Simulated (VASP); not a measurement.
VASP runs on CdSe (space group F-43m) share one base input (PBE GGA, plane waves, VASP's PBE PAW potentials (set 64)) and change the settings named in each case.

### POSCAR
```
CdSe
4.3020720
  0.0000000000   0.7071067151   0.7071067151
  0.7071067151   0.0000000000   0.7071067151
  0.7071067151   0.7071067151   0.0000000000
Cd Se
1 1
Cart
  0.0000000000   0.0000000000   0.0000000000
  1.0606600726   1.0606600726   1.0606600726
```

INCAR:
```
! general
SYSTEM =CdSe
PREC   =Accurate
ENCUT  =300
LREAL  =.FALSE.   ! projection in real space or not
LASPH  =.TRUE.

! electronic loop
EDIFF  =1E-6
NELM   =100   ! most electronic steps
ALGO   =Normal   ! blocked Davidson
LMAXMIX=4   ! l cut-off of mixed one-centre charges

! smearing
ISMEAR =0
SIGMA  =0.01

! functional
GGA    =PE   ! PBE

! ions
ISIF   =2   ! forces and stress, cell fixed

! output
LWAVE  =.FALSE.
LCHARG =.FALSE.
```

File KPOINTS:
```
Automatic mesh
0
Gamma
6 6 6
0 0 0
```

POTCAR, in this order: Cd Se (PBE.64 set). Program: vasp_std.

```json
[
 {"change": "base run", "E(σ→0) (eV/atom)": "-2.7298", "pressure (GPa)": "3.11"},
 {"change": "GGA = PS", "E(σ→0) (eV/atom)": "-3.0854", "pressure (GPa)": "0.27"},
 {"change": "GGA_COMPAT = .FALSE., LNONCOLLINEAR = .TRUE., LSORBIT = .TRUE., MAGMOM = 0.0 0.0 0.0 0.0 0.0 0.0, program vasp_ncl", "E(σ→0) (eV/atom)": "___", "pressure (GPa)": "___"},
 {"change": "KPOINTS 5×5×5 Γ-centred mesh", "E(σ→0) (eV/atom)": "-2.7251", "pressure (GPa)": "3.15"}
]
```

**Question.** What belongs in the gaps?

**Answer.** 
- GGA_COMPAT = .FALSE., LNONCOLLINEAR = .TRUE., LSORBIT = .TRUE., MAGMOM = 0.0 0.0 0.0 0.0 0.0 0.0, program vasp_ncl, E(σ→0) (eV/atom): -2.7538
- GGA_COMPAT = .FALSE., LNONCOLLINEAR = .TRUE., LSORBIT = .TRUE., MAGMOM = 0.0 0.0 0.0 0.0 0.0 0.0, program vasp_ncl, pressure (GPa): 3.06

Energies of different potentials or functionals have different zeros.

The structure comes from a computed database's CdSe entry; how it stands against other phases isn't given here. The cell was not relaxed at this level, its lattice was scaled by up to 2.5 %.
